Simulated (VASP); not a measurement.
A cell of PbS (rock salt) near equilibrium:

```
PbS
1.0
    0.00000     3.00191     3.00191
    3.00191     0.00000     3.00191
    3.00191     3.00191     0.00000
Pb S
1 1
Direct
  0.00000   0.00000   0.00000
  0.50000   0.50000   0.50000
```

Calculation: PBE GGA, VASP's PBE PAW potentials (set 64) (plane waves; VASP).

Unless said otherwise, spin-orbit coupling is left out, though it shifts the bands of the heavy elements here.

| run | ΔE (meV/atom) | σxx | σyy | σzz | largest shear component, with its sign (GPa) | gap (eV) |
|---|---|---|---|---|---|---|
| as it is | 0.0 | 0.08 | 0.08 | 0.08 | 0.00 | 0.49 |
| after one change | 1.5 | 0.08 | 0.06 | 0.08 | -0.60 | 0.35 |
Stress is in GPa, positive when the cell is compressed; gaps are those on the k-mesh, and 0.00 means metallic.

**Question.** Name the change that produced these shifts.
(A) uniaxial strain of -0.5 % along x
(B) shear strain γ_xz = +3.0 %
(C) isotropic strain of -1.5 %
(D) biaxial strain of -1.0 % in the xy plane

**Answer.** B, shear strain γ_xz = +3.0 %

The compound is PbS in the rock salt structure.
